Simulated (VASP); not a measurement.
VASP runs on WSe2 (space group P6_3/mmc) share one base input (PBE GGA, plane waves, VASP's PBE PAW potentials (set 64)) and change the settings named in each case.

### KPOINTS
```
Automatic mesh
0
Gamma
5 5 1
0 0 0
```

INCAR:
```
SYSTEM = WSe2
PREC = Accurate
ENCUT = 300
EDIFF = 1E-6
NELM = 100
ALGO = Normal
LREAL = .FALSE.
LASPH = .TRUE.
ISMEAR = -1
SIGMA = 0.02
GGA = PE
LMAXMIX = 6
LWAVE = .FALSE.
LCHARG = .FALSE.
ISIF = 2
```

**POSCAR**
```
WSe2
1
    1.6398360000    -2.8402790000     0.0000000000
    1.6398360000     2.8402790000     0.0000000000
    0.0000000000     0.0000000000    12.9587040000
W Se
2 4
Direct
  0.3333330000   0.6666670000   0.2500000000
  0.6666670000   0.3333330000   0.7500000000
  0.3333330000   0.6666670000   0.8790000000
  0.6666670000   0.3333330000   0.3790000000
  0.6666670000   0.3333330000   0.1210000000
  0.3333330000   0.6666670000   0.6210000000
```

POTCAR, in this order: W_sv Se (PBE.64 set). Program: vasp_std.

| change | E(σ→0) (eV/atom) | pressure (GPa) | largest force (eV/Å) |
|---|---|---|---|
| base run | -7.1759 | 5.01 | 0.276 |
| GGA = PS | -7.7488 | [?] | [?] |
| GGA_COMPAT = .FALSE., LNONCOLLINEAR = .TRUE., LSORBIT = .TRUE., MAGMOM = 0.0 0.0 0.0 0.0 0.0 0.0 0.0 0.0 0.0 0.0 0.0 0.0 0.0 0.0 0.0 0.0 0.0 0.0, program vasp_ncl | -7.4476 | 5.25 | 0.307 |
| KPOINTS 4×4×1 Γ-centred mesh | -7.1926 | [?] | [?] |

Question: Complete the blanks.

Answer: 
- KPOINTS 4×4×1 Γ-centred mesh, pressure (GPa): 4.68
- KPOINTS 4×4×1 Γ-centred mesh, largest force (eV/Å): 0.219
- GGA = PS, pressure (GPa): 0.10
- GGA = PS, largest force (eV/Å): 0.017

Energies of different potentials or functionals have different zeros.  Unless said otherwise, spin-orbit coupling is left out, though it shifts the bands of the heavy elements here. At 300 eV the pressure can carry a Pulay error.

Left out are runs that ran out of time, are held back, or changed the cell or the kind of run, fixed moments of cells without a moment, rows past the twelfth, gaps on odd meshes, pressures of charged cells and columns that move by less than the noise.

The structure is a typed WSe2 crystal (P6_3/mmc). The cell was not relaxed at this level, forces remain on its atoms, its lattice was scaled by up to 2.5 %.
